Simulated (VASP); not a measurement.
OSZICAR of a VASP run on CsBr (CsCl type):

File OSZICAR:
```
       N       E                     dE             d eps       ncg     rms          rms(c)
DAV:   1     0.954076798641E+02    0.95408E+02   -0.61984E+03  1248   0.104E+03
DAV:   2     0.863006611733E+00   -0.94545E+02   -0.88942E+02  1928   0.175E+02
DAV:   3    -0.623054580289E+01   -0.70936E+01   -0.70687E+01  1540   0.563E+01
DAV:   4    -0.630622677583E+01   -0.75681E-01   -0.75645E-01  1460   0.677E+00
DAV:   5    -0.630692048149E+01   -0.69371E-03   -0.69359E-03  1568   0.638E-01    0.180E+00
DAV:   6    -0.606157059919E+01    0.24535E+00   -0.37222E-01  1416   0.305E+00    0.110E+00
DAV:   7    -0.602081719055E+01    0.40753E-01   -0.18577E-01  1524   0.219E+00    0.593E-01
DAV:   8    -0.602369320886E+01   -0.28760E-02   -0.12618E-02  1440   0.802E-01    0.962E-02
DAV:   9    -0.602413653342E+01   -0.44332E-03   -0.25092E-03  1500   0.305E-01    0.809E-02
DAV:  10    -0.602418517161E+01   -0.48638E-04   -0.16731E-04  1480   0.105E-01    0.119E-02
DAV:  11    -0.602419071946E+01   -0.55478E-05   -0.37678E-05  1544   0.376E-02    0.476E-03
DAV:  12    -0.602419066978E+01    0.49673E-07   -0.76606E-06  1520   0.172E-02    0.118E-03
DAV:  13    -0.602419068405E+01   -0.14265E-07   -0.18580E-07  1432   0.342E-03
   1 F= -.60241907E+01 E0= -.60241907E+01  d E =-.602419E+01
```

**Question.** Which electronic solver shows in the log?

**Answer.** It is blocked Davidson (ALGO = Normal, or the opening steps of other solvers). The INCAR had ALGO = Normal.

**Question.** Can the final energy be trusted as converged?

**Answer.** The calculation finished and met its thresholds. It stopped with EDIFF = 1E-7, NELM = 100, NSW = 30 and EDIFFG = -0.01 after 1 ionic step (PBE GGA, plane waves, VASP's PBE PAW potentials (set 64)).

The compound is CsBr in the CsCl type structure. This cell was strained or had an atom moved on purpose.
